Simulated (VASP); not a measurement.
VASP inputs for MgGeSb₂ (II-IV-V2 ordering on zincblende lattice)

INCAR

```
IBRION = -1
NELM = 120
NSW = 0
LCHARG = .FALSE.
ENCUT = 520
ISMEAR = -1
LWAVE = .FALSE.
PREC = Accurate
SIGMA = 0.02
NBANDS = 21
ISIF = 2
EDIFF = 1E-7
LREAL = .FALSE.
LASPH = .TRUE.
GGA = PE
```

KPOINTS

```
KPOINTS created by Atomic Simulation Environment
0
Gamma
6 6 6
0 0 0
```

KPOINTS_OPT

```
special points
10
Reciprocal
0.0000000000 0.0000000000 0.0000000000 1
0.5000000000 0.0000000000 0.0000000000 1
0.5000000000 0.1871294237 -0.1871294237 1
0.8128705763 0.5000000000 0.1871294237 1
0.5000000000 0.5000000000 0.5000000000 1
0.3435647118 0.0000000000 -0.3435647118 1
0.6564352882 0.3435647118 0.0000000000 1
0.5000000000 0.5000000000 0.0000000000 1
0.6564352882 0.6564352882 0.1871294237 1
0.8128705763 0.3435647118 0.3435647118 1
```

POSCAR

```
Mg Ge Sb
 1.0000000000000000
     2.2368272227925918    1.2914327992099861    7.3713003789696812
    -2.2368272227925918    1.2914327992099861    7.3713003789696812
    -0.0000000000000000   -2.5828655984199722    7.3713003789696812
 Mg  Ge  Sb
   1   1   2
Cartesian
  2.2368272227925918  1.2914327992099859  7.5007023041493390
 -0.0000000000000001 -0.0000000000000000 10.9076080445686419
 -0.0000000000000001 -0.0000000000000000  8.3225642976165393
  0.0000000000000000  0.0000000000000001 19.3397527222259775
```

VASP ran with the recommended PBE PAW datasets (26 valence electrons in the cell).

Task: Estimate the main results of this run.

Result: gap between bands v and c -0.57 eV (bands overlap: a metal); least direct gap 0.00 eV; pressure 1.3 GPa; largest force 0.20 eV/Å.

Band v is the last that the valence electrons fill when counted band by band, and c is the next. Levels in eV from the top of v:

```tsv
point	v−1	v	c	c+1
Γ	-0.68	0.00	0.00	1.77
L	-2.74	-1.02	0.32	2.66
B1	-2.35	-1.64	0.95	1.95
B	-2.35	-1.64	0.95	1.95
Z	-0.84	-0.22	-0.22	2.10
X	-2.51	-1.64	0.97	2.28
Q	-2.51	-1.64	0.97	2.28
F	-1.38	-0.71	-0.57	0.95
```

The PBE single point behind this (4 atoms in its input) took 9.6 min of wall time on one MPI rank of Intel Xeon Platinum 8488C. Command: `mpirun -np 1 vasp_std`. The host was shared with other jobs, which can slow a run.
